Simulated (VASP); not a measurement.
Output of a VASP run:

### OSZICAR
```
       N       E                     dE             d eps       ncg     rms          rms(c)
DAV:   1     0.474687231371E+02    0.47469E+02   -0.65210E+03  2244   0.110E+03
DAV:   2    -0.108702590043E+02   -0.58339E+02   -0.54406E+02  2891   0.218E+02
DAV:   3    -0.137483778816E+02   -0.28781E+01   -0.27791E+01  3074   0.377E+01
DAV:   4    -0.138022120946E+02   -0.53834E-01   -0.53233E-01  2977   0.479E+00
DAV:   5    -0.138036065189E+02   -0.13944E-02   -0.13792E-02  3027   0.634E-01    0.259E+01
DAV:   6    -0.136700925881E+02    0.13351E+00   -0.40253E-01  2667   0.384E+00    0.166E+01
DAV:   7    -0.136784430039E+02   -0.83504E-02   -0.13191E-01  3107   0.258E+00    0.119E+00
DAV:   8    -0.136721486105E+02    0.62944E-02   -0.34464E-02  2625   0.121E+00    0.232E-01
DAV:   9    -0.136722146878E+02   -0.66077E-04   -0.14248E-03  2835   0.334E-01    0.176E-01
DAV:  10    -0.136722169157E+02   -0.22279E-05   -0.26890E-05  2971   0.433E-02    0.713E-02
DAV:  11    -0.136722182361E+02   -0.13203E-05   -0.95895E-06  3002   0.255E-02    0.451E-02
DAV:  12    -0.136722173661E+02    0.86994E-06   -0.12614E-06  2747   0.980E-03    0.142E-02
DAV:  13    -0.136722171704E+02    0.19573E-06   -0.59457E-07  2981   0.618E-03    0.848E-04
DAV:  14    -0.136722171929E+02   -0.22481E-07   -0.27609E-08  1671   0.142E-03
   1 F= -.13672217E+02 E0= -.13672134E+02  d E =-.249493E-03
```

OUTCAR:
```
------------------------ aborting loop because EDIFF is reached ----------------------------------------
  FORCE on cell =-STRESS in cart. coord.  units (eV):
  Direction    XX          YY          ZZ          XY          YZ          ZX
  --------------------------------------------------------------------------------------
  Total        1.1779795      1.1779795      0.2531629      0.0000000     -0.0000000      0.0000000
  in kB       46.5393940     46.5393940     10.0019146      0.0000000     -0.0000000      0.0000000
  external PRESSURE =      34.3602342 kB  Pullay stress =       0.0000000 kB
  volume of cell :       40.55
      direct lattice vectors                 reciprocal lattice vectors
     0.000000000  2.713175820  2.754493218    -0.184285882  0.184285882  0.181521594
     2.713175820  0.000000000  2.754493218     0.184285882 -0.184285882  0.181521594
     2.713175820  2.713175820  0.000000000     0.184285882  0.184285882 -0.181521594
  FREE ENERGIE OF THE ION-ELECTRON SYSTEM (eV)
  ---------------------------------------------------
  free  energy   TOTEN  =       -13.6722171929 eV

  energy  without entropy=      -13.6719676996  energy(sigma->0) =      -13.67213403
```
(Selected blocks of OUTCAR.)

POSCAR:
```
GdS
1
    0.0000000000     2.7131758201     2.7544932184
    2.7131758201     0.0000000000     2.7544932184
    2.7131758201     2.7131758201     0.0000000000
Gd S
1 1
Direct
  0.0000000000   0.0000000000   0.0000000000
  0.5000000000   0.5000000000   0.5000000000
```

Task: Reconstruct the remaining input files.

Result: One answer among several that fit: the input of the run itself, PBEsol GGA, plane waves, VASP's PBE PAW potentials (set 64).

File KPOINTS:
```
Automatic mesh
0
Gamma
10 10 10
0 0 0
```

INCAR:
```
# general
SYSTEM  = GdS
PREC    = Accurate
ENCUT   = 480   # plane-wave cut-off (eV)
LREAL   = .False.   # projection in real space or not
LASPH   = .True.

# electronic loop
EDIFF   = 1E-7   # SCF stop (eV)
NELM    = 100   # most electronic steps
ALGO    = Normal
LMAXMIX = 6   # l cut-off of mixed one-centre charges

# smearing
ISMEAR  = 1   # Methfessel-Paxton
SIGMA   = 0.1   # width (eV)

# functional
GGA     = PS   # PBEsol

# ions
ISIF    = 2

# output
LWAVE   = .False.
LCHARG  = .False.
```

POTCAR, in this order: Gd_3 S (PBE.64 set). Program: vasp_std.

The 4f electrons are frozen in the core of the lanthanide potential, so 4f levels, which can set the real gap, and their magnetism are missing.

The structure comes from a computed database's GdS entry (Fm-3m); how it stands against other phases isn't given here. This cell was strained or had an atom moved on purpose. The electron count is odd and the run is not spin-polarised, which forces a metal.
